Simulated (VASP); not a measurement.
# LuP5 (P-62m) in VASP: further runs

Aim: see how the results for LuP5 move with the level of theory and the settings. Levels: PBEsol, r2SCAN+rVV10. Tasks: single point, relaxation of cell and atoms.

All numbers are computed with VASP 6.6.1; they aren't measurements. Logs are shortened: lines on timing, memory, paths and dates and some standing lists are left out, and cuts for length are marked.

## 1. The cell of the first run

Symmetry: P-62m, No. 189, hexagonal system. Conventional cell: a = 5.100 Å, b = 5.100 Å, c = 4.101 Å, α = 90.00°, β = 90.00°, γ = 120.00°. Within 3.8 Å of Lu (site symmetry -62m) lie 18 P at 2.87 to 3.71 Å. Within 3.5 Å of P (site symmetry m2m) lie 10 P at 2.58 to 3.49 Å and 2 Lu at 2.87 Å. P (site symmetry -6) has 9 P at 2.58 to 2.94 Å and 3 Lu at 2.94 Å within 3.4 Å.

## 2. Single point, PBEsol

INCAR reads:

```
SYSTEM = LuP5
PREC = Accurate
ENCUT = 520
EDIFF = 1E-6
ISMEAR = -1
SIGMA = 0.03
LREAL = .FALSE.
LASPH = .TRUE.
NELM = 100
ALGO = Normal
ISIF = 2
LWAVE = .FALSE.
LCHARG = .FALSE.
GGA = PS
NBANDS = 34
```

KPOINTS reads:

```
regular mesh
0
G
  6 6 4
  0 0 0
```

POSCAR reads:

```
LuP5
1.0
    5.1002055574      0.0000000028      0.0000000000
   -2.5501027811      4.4169075758      0.0000000000
    0.0000000000      0.0000000000      4.1005711584
Lu P
1 5
Direct
    0.0000000000      0.0000000000      0.5000000000
    0.6052850968      0.6052850968      0.0000000000
    0.3333333333      0.6666666667      0.5000000000
    0.0000000000      0.3947149032      0.0000000000
    0.3947149032      0.0000000000      0.0000000000
    0.6666666667      0.3333333333      0.5000000000
```

Potentials or basis: VASP PAW PBE potentials, release 64 (Lu, P).

Started as:

```sh
cat potpaw_PBE.64/Lu/POTCAR potpaw_PBE.64/P/POTCAR > POTCAR
mpirun -np 1 vasp_std > vasp.out
```

OUTCAR:

```text
SYSTEM = LuP5
   PREC = Accurate
   ENCUT = 520
   EDIFF = 1E-6
   ISMEAR = -1
   LREAL = .FALSE.
   LASPH = .TRUE.
   NELM = 100
   ISIF = 2
   GGA = PS

 ion  position               nearest neighbor table
   1  0.000  0.000  0.500-   4 2.87   4 2.87   2 2.87   2 2.87   5 2.87   5 2.87   6 2.94   3 2.94
                             3 2.94   6 2.94   6 2.94   3 2.94
   2  0.605  0.605  0.000-   6 2.58   6 2.58   3 2.58   3 2.58   5 2.71   5 2.71   4 2.71   4 2.71
                             1 2.87   1 2.87
   3  0.333  0.667  0.500-   5 2.58   5 2.58   4 2.58   4 2.58   2 2.58   2 2.58   6 2.94   1 2.94
                             6 2.94   1 2.94   1 2.94   6 2.94
   4  0.000  0.395  0.000-   6 2.58   6 2.58   3 2.58   3 2.58   5 2.71   2 2.71   5 2.71   2 2.71
                             1 2.87   1 2.87
   5  0.395  0.000  0.000-   3 2.58   3 2.58   6 2.58   6 2.58   2 2.71   4 2.71   2 2.71   4 2.71
                             1 2.87   1 2.87
   6  0.667  0.333  0.500-   4 2.58   4 2.58   5 2.58   5 2.58   2 2.58   2 2.58   3 2.94   1 2.94
                             3 2.94   1 2.94   1 2.94   3 2.94

  LATTYP: Found a hexagonal cell.
 ALAT       =     5.1002055574
 C/A-ratio  =     0.8040011549

  Lattice vectors:

 A1 = (   5.1002055574,   0.0000000028,   0.0000000000)
 A2 = (  -2.5501027811,   4.4169075758,   0.0000000000)
 A3 = (   0.0000000000,   0.0000000000,   4.1005711584)

Analysis of symmetry for initial positions (statically):
=====================================================================
 Subroutine PRICEL returns:
 Original cell was already a primitive cell.

 Routine SETGRP: Setting up the symmetry group for a
 hexagonal supercell.

 Subroutine GETGRP returns: Found 12 space group operations
 (whereof 12 operations were pure point group operations)
 out of a pool of 24 trial point group operations.

The static configuration has the point symmetry D_3h.

Analysis of symmetry for dynamics (positions and initial velocities):
=====================================================================
 Subroutine PRICEL returns:
 Original cell was already a primitive cell.

 Routine SETGRP: Setting up the symmetry group for a
 hexagonal supercell.

 Subroutine GETGRP returns: Found 12 space group operations
 (whereof 12 operations were pure point group operations)
 out of a pool of 24 trial point group operations.

The dynamic configuration has the point symmetry D_3h.

 Subroutine INISYM returns: Found 12 space group operations
 (whereof 12 operations are pure point group operations),
 and found     1 'primitive' translations

----------------------------------------------------------------------------------------

                                     Primitive cell

  volume of cell :      92.3741

  direct lattice vectors                    reciprocal lattice vectors
     5.100205557  0.000000003  0.000000000     0.196070529  0.113201373  0.000000000
    -2.550102781  4.416907576  0.000000000    -0.000000000  0.226402745  0.000000000
     0.000000000  0.000000000  4.100571158     0.000000000  0.000000000  0.243868466

  length of vectors
     5.100205557  5.100205557  4.100571158     0.226402745  0.226402745  0.243868466

  position of ions in fractional coordinates (direct lattice)
     0.000000000  0.000000000  0.500000000
     0.605285097  0.605285097  0.000000000
     0.333333333  0.666666667  0.500000000
     0.000000000  0.394714903  0.000000000
     0.394714903  0.000000000  0.000000000
     0.666666667  0.333333333  0.500000000

  ion indices of the primitive-cell ions
   primitive index   ion index
                 1           1
                 2           2
                 3           3
                 4           4
                 5           5
                 6           6

----------------------------------------------------------------------------------------

 KPOINTS: regular mesh

Automatic generation of k-mesh.
 Grid dimensions read from file:
 generate k-points for:    6    6    4

 Generating k-lattice:

  Cartesian coordinates                     Fractional coordinates (reciprocal lattice)
     0.032678421  0.018866895  0.000000000     0.166666667  0.000000000  0.000000000
    -0.000000000  0.037733791  0.000000000    -0.000000000  0.166666667  0.000000000
     0.000000000  0.000000000  0.060967117     0.000000000  0.000000000  0.250000000

  Length of vectors
     0.037733791  0.037733791  0.060967117

  Shift w.r.t. Gamma in fractional coordinates (k-lattice)
     0.000000000  0.000000000  0.000000000

 Subroutine IBZKPT returns following result:
 ===========================================

 Found     21 irreducible k-points:

 Following reciprocal coordinates:
            Coordinates               Weight
  0.000000  0.000000  0.000000      1.000000
  0.166667 -0.000000  0.000000      6.000000
  0.333333 -0.000000  0.000000      6.000000
  0.500000 -0.000000  0.000000      3.000000
  0.166667  0.166667  0.000000      6.000000
  0.333333  0.166667  0.000000     12.000000
[... 13 lines left out ...]
  0.333333  0.166667  0.500000     12.000000
  0.333333  0.333333  0.500000      2.000000
   k-points           NKPTS =     21   k-points in BZ     NKDIM =     21   number of bands    NBANDS=     34
   number of dos      NEDOS =    301   number of ions     NIONS =      6
   total plane-waves  NPLWV =  48000
   dimension x,y,z NGX =    40 NGY =   40 NGZ =   30
   dimension x,y,z NGXF=    80 NGYF=   80 NGZF=   60
   ions per type =               1   5
   NGX,Y,Z   is equivalent  to a cutoff of  13.04, 13.04, 12.16 a.u.
   NGXF,Y,Z  is equivalent  to a cutoff of  26.08, 26.08, 24.33 a.u.
 SYSTEM =  LuP5
   PREC   = accura    normal or accurate (medium, high low for compatibility)
   ISTART =      0    job   : 0-new  1-cont  2-samecut
   ICHARG =      2    charge: 1-file 2-atom 10-const
   ISPIN  =      1    spin polarized calculation?
   LNONCOLLINEAR =      F non collinear calculations
   LSORBIT =      F    spin-orbit coupling
   LASPH  =      T    aspherical Exc in radial PAW
   ENCUT  =  520.0 eV  38.22 Ry    6.18 a.u.   9.48  9.48  7.62*2*pi/ulx,y,z
   NELM   =    100;   NELMIN=  2; NELMDL= -5     # of ELM steps
   EDIFF  = 0.1E-05   stopping-criterion for ELM
   LREAL  =      F    real-space projection
   EDIFFG = 0.1E-04   stopping-criterion for IOM
   NSW    =      0    number of steps for IOM
   IBRION =     -1    ionic relax: 0-MD 1-quasi-New 2-CG
   NFREE  =      0    steps in history (QN), initial steepest desc. (CG)
   ISIF   =      2    stress and relaxation
   ISYM   =      2    0-nonsym 1-usesym 2-fastsym
   POTIM  = 0.5000    time-step for ionic-motion
   TEBEG  =    0.0;   TEEND  =   0.0 temperature during run
   PSTRESS=    0.0 pullay stress
   NELECT =      50.0000    total number of electrons
   NUPDOWN=      -1.0000    fix difference up-down
   EMIN   =  10.00;   EMAX   =-10.00  energy-range for DOS
   EFERMI =   0.00;   METHOD = LEGACY
   ISMEAR =    -1;   SIGMA  =   0.03  broadening in eV -4-tet -1-fermi 0-gaus
   EFERMI_NEDOS =   21; number of points for ismear=-14 and -15
   IALGO  =     38    algorithm
   IMIX   =      4    mixing-type and parameters
     AMIX     =   0.40;   BMIX     =  1.00
     AMIX_MAG =   1.60;   BMIX_MAG =  1.00
  volume/ion in A,a.u.               =      15.40       103.90
  Fermi-wavevector in a.u.,A,eV,Ry     =   1.334181  2.521236 24.218896  1.780039
  Thomas-Fermi vector in A             =   2.462982
   LORBIT       =      0    0 simple, 1 ext, 2 COOP (PROOUT), +10 PAW based schemes
   GGA     = PS    functional components
   LHFCALC =     F    Hartree Fock is set to
   AEXX    =    0.0000 exact exchange contribution
   IVDW    =     0    specifies the selected vdW correction
   LEPSILON=     F    determine dielectric tensor
   LRPA    =     F    only Hartree local field effects (RPA)
 non-spin polarized calculation
  energy-cutoff  :      520.00
  volume of cell :       92.37
 maximum number of plane-waves:      2512
 NGX is ok and might be reduce to    40
   NGX = 19   NGY = 19   NGZ = 15

 number of electron      50.0000010 magnetization

 Free energy of the ion-electron system (eV)
  ---------------------------------------------------
  ext. energy  EPLUGINS =         0.00000000
  ---------------------------------------------------
  free energy    TOTEN  =       -34.15867866 eV

  energy without entropy =      -34.14854841  energy(sigma->0) =      -34.15361353

 E-fermi :   8.6017     XC(G=0): -11.7747

 val. band max:        8.4567330724   @ k =   0.3333  -0.0000   0.0000
 cond. band min:       8.6193482427   @ k =   0.3333  -0.0000   0.2500
 fundamental gap:      0.1626151703
 Fermi energy:         8.6017030833

 k-point     1 :       0.0000    0.0000    0.0000
  band No.  band energies     occupation
      1     -47.5923      2.00000
      2     -18.3200      2.00000
      3     -18.3200      2.00000
      4     -18.3068      2.00000
      5      -7.3280      2.00000
      6      -2.0893      2.00000
[... 26 lines left out ...]
     33      12.2851      0.00000
     34      14.4395      0.00000

 k-point     2 :       0.1667   -0.0000    0.0000
  band No.  band energies     occupation
      1     -47.5923      2.00000
      2     -18.3246      2.00000
      3     -18.3210      2.00000
      4     -18.3065      2.00000
      5      -7.1378      2.00000
      6      -3.1928      2.00000
[... 26 lines left out ...]
     33      13.0836      0.00000
     34      13.6213      0.00000

 k-point     3 :       0.3333   -0.0000    0.0000
  band No.  band energies     occupation
      1     -47.5923      2.00000
      2     -18.3338      2.00000
      3     -18.3229      2.00000
      4     -18.3059      2.00000
      5      -6.6080      2.00000
      6      -4.4269      2.00000
[... 26 lines left out ...]
     33      12.3427      0.00000
     34      12.7649      0.00000
[... 593 lines left out ...]
 k-point    20 :       0.3333    0.1667    0.5000
  band No.  band energies     occupation
      1     -47.5914      2.00000
      2     -18.3698      2.00000
      3     -18.3251      2.00000
      4     -18.3169      2.00000
      5      -4.5997      2.00000
      6      -3.6490      2.00000
[... 26 lines left out ...]
     33      13.1997      0.00000
     34      13.4388      0.00000

 k-point    21 :       0.3333    0.3333    0.5000
  band No.  band energies     occupation
      1     -47.5914      2.00000
      2     -18.3693      2.00000
      3     -18.3222      2.00000
      4     -18.3222      2.00000
      5      -4.0229      2.00000
      6      -4.0229      2.00000
[... 26 lines left out ...]
     33      12.7044      0.00000
     34      12.7126      0.00000

------------------------ aborting loop because EDIFF is reached ----------------------------------------

  FORCE on cell =-STRESS in cart. coord.  units (eV):
  Direction    XX          YY          ZZ          XY          YZ          ZX
  --------------------------------------------------------------------------------------
  -------------------------------------------------------------------------------------
  Total        0.0978653      0.0978653      0.0917885      0.0000000     -0.0000000      0.0000000
  in kB        1.6974187      1.6974187      1.5920202      0.0000000     -0.0000000      0.0000000
  external PRESSURE =       1.6622859 kB  Pullay stress =       0.0000000 kB

 VOLUME and BASIS-vectors are now :
 -----------------------------------------------------------------------------
  energy-cutoff  :      520.00
  volume of cell :       92.37
      direct lattice vectors                 reciprocal lattice vectors
     5.100205557  0.000000003  0.000000000     0.196070529  0.113201373  0.000000000
    -2.550102781  4.416907576  0.000000000    -0.000000000  0.226402745  0.000000000
     0.000000000  0.000000000  4.100571158     0.000000000  0.000000000  0.243868466

 POSITION                                       TOTAL-FORCE (eV/Angst)
 -----------------------------------------------------------------------------------
      0.00000      0.00000      2.05029        -0.000000      0.000000      0.000000
      1.54354      2.67349      0.00000        -0.003809     -0.006597      0.000000
     -0.00000      2.94461      2.05029        -0.000000      0.000000      0.000000
     -1.00656      1.74342      0.00000        -0.003809      0.006597      0.000000
      2.01313      0.00000      0.00000         0.007618      0.000000      0.000000
      2.55010      1.47230      2.05029         0.000000      0.000000      0.000000
 -----------------------------------------------------------------------------------
    total drift:                                0.000000      0.000001     -0.000000

  FREE ENERGIE OF THE ION-ELECTRON SYSTEM (eV)
  ---------------------------------------------------
  free  energy   TOTEN  =       -34.1586786601 eV

  energy  without entropy=      -34.1485484057  energy(sigma->0) =      -34.15361353
```

It took 30 s on 1 thread of Intel Xeon 6975P-C (Granite Rapids), shared host; peak memory 0.24 GiB.

What came out:

```
Free energy            : -34.1587 eV
Pressure               : 0.2 GPa
Largest force          : 0.008 eV/Å
Band gap on the k mesh : zero (bands 25 and 26 overlap by 2.56 eV)
```

Forces in eV/Å, atoms in the order of the input:
```
Lu   0.000  0.000  0.000
P   -0.004 -0.007  0.000
P    0.000  0.000  0.000
P   -0.004  0.007  0.000
P    0.008  0.000  0.000
P    0.000  0.000  0.000
```

Caveat: the k points lie up to 0.38 Å⁻¹ apart, too coarse for converged energies and pressures of a metal; the cell is a generated MgPd5-189 type structure, which needn't be the stable form of LuP5; the PAW data sets were made with another functional, which shifts forces and pressure a little; spin-orbit coupling is left out, which moves the levels of the heavy elements.

[end of part 1 of 2]

The gap in the log of VASP goes by the Fermi energy; the results here count the filled bands.